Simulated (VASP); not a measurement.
Calculation: LDA (Ceperley-Alder, Perdew-Zunger), VASP's LDA PAW potentials (set 64) (plane waves; VASP).

VASP input:

INCAR:
```
SYSTEM = Ag
PREC = Accurate; ENCUT = 400; LREAL = F
LASPH = T; ICHARG = 11
EDIFF = 1E-7; NELM = 100; ALGO = Normal
LMAXMIX = 4
ISMEAR = 0; SIGMA = 0.05
LWAVE = F; LCHARG = F; LORBIT = 11
```

File POSCAR:
```
Ag
2.8272860
  0.0000000000   0.7071068293   0.7071068293
  0.7071068293   0.0000000000   0.7071068293
  0.7071068293   0.7071068293   0.0000000000
Ag
1
Cartesian
  0.0000000000   0.0000000000   0.0000000000
```

File KPOINTS:
```
k-points along high-symmetry lines
15
Line-mode
Reciprocal
  0.000000   0.000000   0.000000 ! GAMMA
  0.500000   0.000000   0.500000 ! X

  0.500000   0.000000   0.500000 ! X
  0.625000   0.250000   0.625000 ! U

  0.375000   0.375000   0.750000 ! K
  0.000000   0.000000   0.000000 ! GAMMA

  0.000000   0.000000   0.000000 ! GAMMA
  0.500000   0.500000   0.500000 ! L

  0.500000   0.500000   0.500000 ! L
  0.500000   0.250000   0.750000 ! W

  0.500000   0.250000   0.750000 ! W
  0.500000   0.000000   0.500000 ! X
```

POTCAR, in this order: Ag (LDA.64 set). Program: vasp_std. Read from the step before: CHGCAR.

Output of the run:

OSZICAR:
```
       N       E                     dE             d eps       ncg     rms          rms(c)
DAV:   1     0.346740288861E+02    0.34674E+02   -0.50480E+03  1804   0.885E+02
DAV:   2    -0.400599483177E+01   -0.38680E+02   -0.36530E+02  1686   0.184E+02
DAV:   3    -0.427943688223E+01   -0.27344E+00   -0.27337E+00  1904   0.180E+01
DAV:   4    -0.427995448546E+01   -0.51760E-03   -0.51760E-03  1821   0.731E-01
DAV:   5    -0.427995789756E+01   -0.34121E-05   -0.34105E-05  1866   0.533E-02
DAV:   6    -0.427995793022E+01   -0.32656E-07   -0.34102E-07  1872   0.443E-03
   1 F= -.42799579E+01 E0= -.42797607E+01  d E =-.394560E-03
```

File OUTCAR:
```
 val. band max:       10.2209053044   @ k =   0.4643   0.0000   0.4643

 cond. band min:      10.2889479506   @ k =   0.5000   0.4107   0.5893



 k-point     1 :       0.0000    0.0000    0.0000
  band No.  band energies     occupation
      1       0.7741      2.00000
      2       4.0709      2.00000
      3       4.0709      2.00000
      4       4.0709      2.00000
      5       5.2524      2.00000
      6       5.2524      2.00000
      7      25.2330      0.00000
      8      29.1257      0.00000
      9      29.1257      0.00000

 k-point     2 :       0.0357    0.0000    0.0357
  band No.  band energies     occupation
      1       0.8307      2.00000
      2       4.0465      2.00000
      3       4.0926      2.00000
      4       4.0926      2.00000
      5       5.2277      2.00000
      6       5.2627      2.00000
      7      25.2656      0.00000
      8      28.8944      0.00000
      9      29.0200      0.00000

 k-point     3 :       0.0714    0.0000    0.0714
  band No.  band energies     occupation
      1       0.9982      2.00000
      2       3.9751      2.00000
      3       4.1573      2.00000
      4       4.1573      2.00000
      5       5.1568      2.00000
      6       5.2929      2.00000
      7      25.3603      0.00000
      8      28.3443      0.00000
      9      28.6854      0.00000

 k-point     4 :       0.1071    0.0000    0.1071
  band No.  band energies     occupation
      1       1.2692      2.00000
      2       3.8622      2.00000
      3       4.2644      2.00000
      4       4.2644      2.00000
      5       5.0511      2.00000
      6       5.3419      2.00000
      7      25.5077      0.00000
      8      27.7112      0.00000
      9      28.0999      0.00000

 k-point     5 :       0.1429    0.0000    0.1429
  band No.  band energies     occupation
      1       1.6275      2.00000
      2       3.7154      2.00000
      3       4.4114      2.00000
      4       4.4114      2.00000
...
```

The density is held fixed in this step, so its total energy and stress have no physical meaning. Ag is a metal: the "val. band max" and "cond. band min" in OUTCAR are only the highest level that this run filled and the lowest that it left empty, and the space between them is no band gap. The occupations come from filling the k-points of the path alone, which don't sample the zone evenly, so these levels don't mark the true Fermi level either. Take that from the self-consistent run on a regular mesh.

The compound is Ag in the fcc structure. It was relaxed first, which changed the volume by -7 %.
